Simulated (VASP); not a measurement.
The cell holds one KBr (rock salt) (110) slab, with vacuum along c, ions free to move until forces fall under 0.03 eV/Å, no reconstruction beyond this cell, dipole correction on. Ionisation potential and electron affinity count from the cell's own band edges, surface states included.

Here is the system:

```
KBr
1.0
    4.74132     0.00000     0.00000
    0.00000     6.70524     0.00000
    0.00000     0.00000    29.46314
K Br
6 6
Cartesian
  0.00000   0.00000   8.91997
  2.37066   3.35262  11.08011
  0.00000   0.00000  13.55428
  2.37066   3.35262  15.90886
  0.00000   0.00000  18.38303
  2.37066   3.35262  20.54316
  2.37066   0.00000  11.12050
  0.00000   3.35262   8.82390
  2.37066   0.00000  15.90196
  0.00000   3.35262  13.56118
  2.37066   0.00000  20.63924
  0.00000   3.35262  18.34263
```

All values below come from PBE GGA, VASP's PBE PAW potentials (set 64) (plane waves; VASP). Run with 400 eV cut-off, 4×3×1 Γ-centred mesh, Gaussian smearing of 0.050 eV, potentials K_sv Br.

Slab and bulk use different k-meshes, so the surface energy is good to a few per cent at best.

Task: Predict its surface energy, ionisation potential, electron affinity, band gap (on the k-mesh).

Result: 
```
Quantity                       Value
------------------------  ----------
surface energy            14 meV/Å^2
ionisation potential         5.54 eV
electron affinity            1.74 eV
band gap (on the k-mesh)     3.80 eV
```

The cell is a thin slab with vacuum, built from KBr (rock salt): (110) face.
